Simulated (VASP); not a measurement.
Method: PBE GGA, VASP's PBE PAW potentials (set 64) (plane waves; VASP).

VASP ran on this input.

INCAR:
```
SYSTEM = Ni3Si
PREC = Accurate; ENCUT = 500; LREAL = .FALSE.
LASPH = .TRUE.
EDIFF = 1E-6; NELM = 100; ALGO = Normal
LMAXMIX = 4
ISMEAR = 1; SIGMA = 0.1
GGA = PE
IBRION = 2; NSW = 40; ISIF = 3
EDIFFG = -0.02; PSTRESS = 50
LWAVE = .FALSE.; LCHARG = .FALSE.
```

File KPOINTS:
```
kpoints
0
G
 9 9 9
```

### POSCAR
```
Ni3Si
1.0
  3.4803243991   0.0000000000   0.0000000000
  0.0000000000   3.4803243991   0.0000000000
  0.0000000000   0.0000000000   3.4803243991
Si Ni
1 3
direct
  0.0000000000   0.0000000000   0.0000000000
  0.0000000000   0.5000000000   0.5000000000
  0.5000000000   0.0000000000   0.5000000000
  0.5000000000   0.5000000000   0.0000000000
```

POTCAR, in this order: Si Ni (PBE.64 set). Program: vasp_std.

Question: What does the run give for the energy per atom (σ→0, without the pressure–volume term) and band gap (on the k-mesh)?

Answer: 
```
Item                                                        Result
------------------------  ----------------------------------------
energy per atom (σ→0)                               -5916 meV/atom
band gap (on the k-mesh)  none (metal, semimetal or under 0.01 eV)
```

**OSZICAR**
```
...
DAV:   7    -0.237339804888E+02    0.33407E+01   -0.15953E+01  1641   0.671E+01    0.428E+00
DAV:   8    -0.236862808407E+02    0.47700E-01   -0.66923E-01  1533   0.648E+00    0.147E+00
DAV:   9    -0.236683663398E+02    0.17915E-01   -0.33934E-02  2012   0.269E+00    0.571E-01
DAV:  10    -0.236660813951E+02    0.22849E-02   -0.35154E-03  1963   0.472E-01    0.225E-01
DAV:  11    -0.236657497109E+02    0.33168E-03   -0.67685E-04  2263   0.314E-01    0.545E-02
DAV:  12    -0.236657381677E+02    0.11543E-04   -0.98987E-05  1584   0.118E-01    0.151E-02
DAV:  13    -0.236657372884E+02    0.87930E-06   -0.72659E-06  1629   0.186E-02
   1 F= -.22350153E+02 E0= -.22350243E+02  d E =-.223502E+02
```

The compound is Ni3Si in the L1_2 structure. It was relaxed first under an external pressure of 5 GPa. F and E0 in the last line of OSZICAR include the pressure–volume term, which the energy per atom leaves out. The run is not spin-polarised, so no magnetic state was tried.
